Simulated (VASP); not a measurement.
# A VASP 6.6.1 single-point calculation on KCdCl$_{3}$

INCAR

```
ISMEAR = -5
SIGMA = 0.02
IBRION = -1
ISIF = 2
NELM = 85
LASPH = .TRUE.
ENCUT = 520
NSW = 0
GGA = PE
NBANDS = 29
LWAVE = .FALSE.
LREAL = .FALSE.
LCHARG = .FALSE.
PREC = Accurate
EDIFF = 1E-7
```

KPOINTS

```
KPOINTS created by Atomic Simulation Environment
0
Gamma
1 1 2
0 0 0
```

POSCAR

```
K  Cd Cl
 1.0000000000000000
     5.1909087164597487    0.0000000000000000    0.0000000000000000
    -0.0000000000000000    5.1909087164597487    0.0000000000000000
     0.0000000000000000    0.0000000000000000    5.1909087164597487
 K   Cd  Cl
   1   1   3
Cartesian
 -0.0000000000000000  0.0000000000000000  0.0000000000000000
  2.5954543582298744  2.5954543582298744  2.5954543582298744
  2.5954543582298744  2.5954543582298744  0.0000000000000000
  2.5954543582298744  0.0000000000000000  2.5954543582298744
  0.0000000000000000  2.5954543582298744  2.5954543582298744
```

The recommended PBE PAW datasets give the neutral cell 42 valence electrons.

Command

```
mpirun -np 1 vasp_std
```

Standard output (part)

```
POSCAR found type information on POSCAR K CdCl
 POSCAR found :  3 types and       5 ions
 LDA part: xc-table for (Slater+PW92), standard interpolation
|     Your reciprocal lattice and k-lattice belong to different lattice       |
|     classes:                                                                |
|        The reciprocal lattice is simple cubic,                              |
|        whereas your k-lattice is simple tetragonal.                         |
|     Results are often still useful ...                                      |
|     EEEEEEE  RRRRRR   RRRRRR   OOOOOOO  RRRRRR      ###     ###     ###     |
|     E        R     R  R     R  O     O  R     R     ###     ###     ###     |
|     E        R     R  R     R  O     O  R     R     ###     ###     ###     |
|     EEEEE    RRRRRR   RRRRRR   O     O  RRRRRR       #       #       #      |
|     E        R    R   R    R   O     O  R    R      ###     ###     ###     |
|     EEEEEEE  R     R  R     R  OOOOOOO  R     R     ###     ###     ###     |
|     IBZKPT: tetrahedron method fails for NKPT<4. NKPT = 2                   |
|       ---->  I REFUSE TO CONTINUE WITH THIS SICK JOB ... BYE!!! <----       |
```

VASP stopped before the first electronic step.

The fault: tetrahedra on too few k points.

The run took about 1 s on one core of a shared host (Intel Xeon Platinum 8488C).
